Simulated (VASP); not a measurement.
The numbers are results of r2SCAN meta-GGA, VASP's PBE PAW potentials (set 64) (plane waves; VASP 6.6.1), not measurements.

The input files of a VASP run:

File KPOINTS:
```
Automatic mesh
0
Gamma
7 7 7
0 0 0
```

### POSCAR
```
KMnF3
1.0
  4.1826800000   0.0000000000   0.0000000000
  0.0000000000   4.1826800000   0.0000000000
  0.0000000000   0.0000000000   4.1826800000
K Mn F
1 1 3
Cart
  2.0913400000   2.0913400000   2.0913400000
  0.0000000000   0.0000000000   0.0000000000
  2.0913400000   0.0000000000   0.0000000000
  0.0000000000   2.0913400000   0.0000000000
  0.0000000000   0.0000000000   2.0913400000
```

INCAR:
```
METAGGA = R2SCAN
ALGO = Normal   # blocked Davidson
LREAL = F
ENCUT = 520
NEDOS = 1001   # DOS grid
SIGMA = 0.01   # width (eV)
CSHIFT = 0.1
LMAXMIX = 4
LCHARG = F
LOPTICS = T
EDIFF = 1E-7   # SCF stop (eV)
ISMEAR = 0
LMIXTAU = T
LPEAD = T
NBANDS = 81
LWAVE = F
NELM = 100   # most electronic steps
PREC = Accurate
LASPH = T
ISPIN = 2   # spin-polarised
LORBIT = 10
SYSTEM = KMnF3
```

POTCAR, in this order: K_sv Mn_pv F (PBE.64 set). Program: vasp_std. The INCAR's line for the spin-polarised start is left out here.

What VASP printed:

File OUTCAR:
```
 ion  position               nearest neighbor table
   1  0.500  0.500  0.500-
   2  0.000  0.000  0.000-   3 2.09   4 2.09   5 2.09   5 2.09   4 2.09   3 2.09
   3  0.500  0.000  0.000-   2 2.09   2 2.09
   4  0.000  0.500  0.000-   2 2.09   2 2.09
   5  0.000  0.000  0.500-   2 2.09   2 2.09
  LATTYP: Found a simple cubic cell.
 ALAT       =     4.1826800000
 Subroutine PRICEL returns:
 Original cell was already a primitive cell.
 Subroutine GETGRP returns: Found 48 space group operations
The static configuration has the point symmetry O_h .
The dynamic configuration has the point symmetry O_h .
The overall configuration has the point symmetry O_h .
 Subroutine INISYM returns: Found 48 space group operations
 Subroutine IBZKPT returns following result:
 Found     20 irreducible k-points:

 Following reciprocal coordinates:
            Coordinates               Weight
  0.000000  0.000000  0.000000      1.000000
  0.142857  0.000000  0.000000      6.000000
  0.285714  0.000000  0.000000      6.000000
  0.428571  0.000000  0.000000      6.000000
  0.142857  0.142857  0.000000     12.000000
  0.285714  0.142857  0.000000     24.000000
  0.428571  0.142857  0.000000     24.000000
  0.285714  0.285714  0.000000     12.000000
  0.428571  0.285714  0.000000     24.000000
  0.428571  0.428571  0.000000     12.000000
  0.142857  0.142857  0.142857      8.000000
  0.285714  0.142857  0.142857     24.000000
  0.428571  0.142857  0.142857     24.000000
  0.285714  0.285714  0.142857     24.000000
  0.428571  0.285714  0.142857     48.000000
  0.428571  0.428571  0.142857     24.000000
  0.285714  0.285714  0.285714      8.000000
  0.428571  0.285714  0.285714     24.000000
  0.428571  0.428571  0.285714     24.000000
  0.428571  0.428571  0.428571      8.000000
...
```

### OSZICAR
```
       N       E                     dE             d eps       ncg     rms          rms(c)
DAV:   1     0.438136731973E+03    0.43814E+03   -0.16793E+04  6480   0.562E+02
DAV:   2    -0.229110239790E+02   -0.46105E+03   -0.41040E+03  6696   0.210E+02
DAV:   3    -0.580154139599E+02   -0.35104E+02   -0.34006E+02  8103   0.621E+01
DAV:   4    -0.590372946237E+02   -0.10219E+01   -0.10054E+01  9368   0.732E+00
DAV:   5    -0.590450322375E+02   -0.77376E-02   -0.77362E-02  7544   0.585E-01    0.151E+01
DAV:   6    -0.476954112063E+02    0.11350E+02   -0.26375E+00  8279   0.116E+01    0.162E+01
DAV:   7    -0.443655510372E+02    0.33299E+01   -0.94210E-01  7012   0.372E+00    0.105E+01
DAV:   8    -0.449538242961E+02   -0.58827E+00   -0.30538E-01  6556   0.285E+00    0.519E+00
DAV:   9    -0.447090364210E+02    0.24479E+00   -0.20069E-01  6561   0.194E+00    0.105E+00
DAV:  10    -0.450881520124E+02   -0.37912E+00   -0.94021E-02  6528   0.137E+00    0.539E-01
DAV:  11    -0.450912271526E+02   -0.30751E-02   -0.12365E-02  7288   0.445E-01    0.196E-01
DAV:  12    -0.450958504235E+02   -0.46233E-02   -0.66461E-03  6857   0.326E-01    0.862E-02
DAV:  13    -0.451013497928E+02   -0.54994E-02   -0.13706E-03  6904   0.139E-01    0.317E-02
DAV:  14    -0.451013502370E+02   -0.44421E-06   -0.47210E-05  8047   0.240E-02    0.153E-02
DAV:  15    -0.451013753501E+02   -0.25113E-04   -0.12916E-05  7023   0.146E-02    0.706E-03
DAV:  16    -0.451013698880E+02    0.54621E-05   -0.15022E-06  7595   0.508E-03    0.349E-03
DAV:  17    -0.451013735881E+02   -0.37001E-05   -0.86479E-07  6993   0.417E-03    0.189E-03
DAV:  18    -0.451013742536E+02   -0.66557E-06   -0.30248E-07  7355   0.213E-03    0.109E-03
DAV:  19    -0.451013736281E+02    0.62558E-06   -0.74939E-08  6557   0.103E-03    0.413E-04
DAV:  20    -0.451013736767E+02   -0.48673E-07   -0.75077E-09  6258   0.359E-04
   1 F= -.45101374E+02 E0= -.45101374E+02  d E =-.224703E-21  mag=     5.0000
 imaginary and real dielectric function
```

**OUTCAR**
```
------------------------ aborting loop because EDIFF is reached ----------------------------------------
  FORCE on cell =-STRESS in cart. coord.  units (eV):
  Direction    XX          YY          ZZ          XY          YZ          ZX
  --------------------------------------------------------------------------------------
  Total        0.1000755      0.1000755      0.1000755      0.0000000     -0.0000000      0.0000000
  in kB        2.1911619      2.1911619      2.1911619      0.0000000     -0.0000000      0.0000000
  external PRESSURE =       2.1911619 kB  Pullay stress =       0.0000000 kB
  volume of cell :       73.18
      direct lattice vectors                 reciprocal lattice vectors
     4.182680000  0.000000000  0.000000000     0.239081163  0.000000000  0.000000000
     0.000000000  4.182680000  0.000000000     0.000000000  0.239081163  0.000000000
     0.000000000  0.000000000  4.182680000     0.000000000  0.000000000  0.239081163
 POSITION                                       TOTAL-FORCE (eV/Angst)
 -----------------------------------------------------------------------------------
      2.09134      2.09134      2.09134         0.000000      0.000000      0.000000
      0.00000      0.00000      0.00000         0.000000      0.000000      0.000000
      2.09134      0.00000      0.00000         0.000000      0.000000      0.000000
      0.00000      2.09134      0.00000         0.000000      0.000000      0.000000
      0.00000      0.00000      2.09134         0.000000      0.000000      0.000000
 -----------------------------------------------------------------------------------
    total drift:                                0.000000      0.000000     -0.000000
  FREE ENERGIE OF THE ION-ELECTRON SYSTEM (eV)
  ---------------------------------------------------
  free  energy   TOTEN  =       -45.1013736767 eV

  energy  without entropy=      -45.1013736767  energy(sigma->0) =      -45.10137368

 total charge

# of ion       s       p       d       tot
------------------------------------------
    1        1.954   5.676   0.017   7.646
    2        0.176   6.155   4.967  11.299
    3        1.736   4.395   0.000   6.131
    4        1.736   4.395   0.000   6.131
    5        1.736   4.395   0.000   6.131
--------------------------------------------------
tot          7.339  25.016   4.984  37.338

 magnetization (x)

# of ion       s       p       d       tot
------------------------------------------
    1       -0.000  -0.000   0.000  -0.001
    2        0.022   0.022   4.577   4.621
    3        0.007   0.055   0.000   0.062
    4        0.007   0.055   0.000   0.062
    5        0.007   0.055   0.000   0.062
--------------------------------------------------
tot          0.042   0.187   4.577   4.806

 plasma frequency squared (from intraband transitions) (eV^2)
  --------------------------------------------------------------------------------------
       0.000       0.000       0.000
       0.000       0.000       0.000
       0.000       0.000       0.000

 plasma frequency squared (from interband transitions, int dw w eps(2)(w)) (eV^2)
  --------------------------------------------------------------------------------------
     502.842       0.000      -0.000      -0.000      -0.000      -0.000
      -0.000       0.000     502.842       0.000      -0.000       0.000
      -0.000       0.000      -0.000      -0.000     502.842       0.000
```
(Selected blocks of OUTCAR.)

The run has a spin-polarised start. With one Mn in the cell, the order is ferromagnetic. Other spin orders were not tried in this run.

The structure comes from a computed database's KMnF3 entry (Pm-3m); how it stands against other phases isn't given here. The cell was not relaxed at this level.
